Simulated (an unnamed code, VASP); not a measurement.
BeSnP2 in VASP and in the unnamed code

POSCAR

```
BeSnP2
1.0
    3.8178642049      0.0000000000      0.0000000000
   -1.9089321025      3.3063673896      0.0000000000
    0.0000000000      0.0000000000      6.3664146331
Be Sn P
1 1 2
Direct
    0.3333333333      0.6666666667     -0.0216146057
    0.6666666667      0.3333333333      0.5248335831
    0.3333333333      0.6666666667      0.3352987863
    0.6666666667      0.3333333333      0.9114822364
```

Contents of INCAR.step1:

```
SYSTEM = BeSnP2
PREC = Accurate ; ENCUT = 520
ISMEAR = -5 ; SIGMA = 0.1
LREAL = .FALSE. ; LASPH = .TRUE.
NELM = 100 ; NBANDS = 21
GGA = PE ; ALGO = Normal
EDIFF = 1E-4 ; LWAVE = .TRUE.
LCHARG = .FALSE.
```

INCAR.step2

```
SYSTEM = BeSnP2
PREC = Accurate ; ENCUT = 520
EDIFF = 1E-6 ; ISMEAR = -5
SIGMA = 0.1 ; LREAL = .FALSE.
LASPH = .TRUE. ; NELM = 100
ALGO = Normal ; ISIF = 2
LWAVE = .FALSE. ; LCHARG = .FALSE.
METAGGA = R2SCAN ; LMIXTAU = .TRUE.
NBANDS = 21 ; ISTART = 1
```

The input KPOINTS:

```
regular mesh
0
G
  6 6 4
  0 0 0
```

Input for the unnamed code:

```yaml
crystal:
  lattice:
    - [3.8178642049, 0.0, 0.0]
    - [-1.9089321025, 3.3063673896, 0.0]
    - [0.0, 0.0, 6.3664146331]
  atoms:
    - { symbol: Be, position: [0.3333333333, 0.6666666667, -0.0216146057] }
    - { symbol: Sn, position: [0.6666666667, 0.3333333333, 0.5248335831] }
    - { symbol: P, position: [0.3333333333, 0.6666666667, 0.3352987863] }
    - { symbol: P, position: [0.6666666667, 0.3333333333, 0.9114822364] }
kpoints:
  mp_grid: { grid: [6, 6, 4] }
hamiltonian:
  xc: r2scan
scf:
  occupations: { method: tetrahedron }
  n_extra_bands: 5
output:
  forces: true
  stress: true
  eigenvalues: true
```

Alike in both runs: task single point; functional r2SCAN; k mesh 6 × 6 × 4; occupations tetrahedron; no spin polarisation.

|  | VASP | unnamed code |
| --- | --- | --- |
| version | VASP 6.6.1 | unnamed code |
| potentials or method | VASP PAW PBE potentials, release 64 (Be, Sn_d, P) | plane waves |
| plane-wave cutoff (eV) | 520 | 500 |
| valence electrons in the cell | 26 | 26 |

```csv
,VASP,unnamed code,unnamed code less VASP
gap on the k mesh at the Fermi level (eV),0.99,0.99,-0.004
pressure (GPa),-0.1,0.0,+0.09
"traceless stress, the component that is largest in VASP (GPa)",-0.13,-0.08,+0.047
rms of the force components (eV/Å),0.012,0.004,-0.0089
```

VASP's potentials were made for PBE, not for r2SCAN. Atom by atom the forces differ by 0.010 eV/Å (rms over components). The unnamed code's warnings: band table not solved further, tetrahedron derivatives may miss energy slope.

Cost of the runs:

- unnamed code: 5.2 s of wall time on 4 threads of an Arm Neoverse N1, started by `dft run input.yaml --threads 4 --pin off --max-ram 3686MiB --backend cpu --events-out ev --progress --plain --runs-dir out`.

Each run was timed once on a shared host, so it is rough. A time includes anything else that the run computed. The unnamed code was a development build. These times show the scale of the cost.
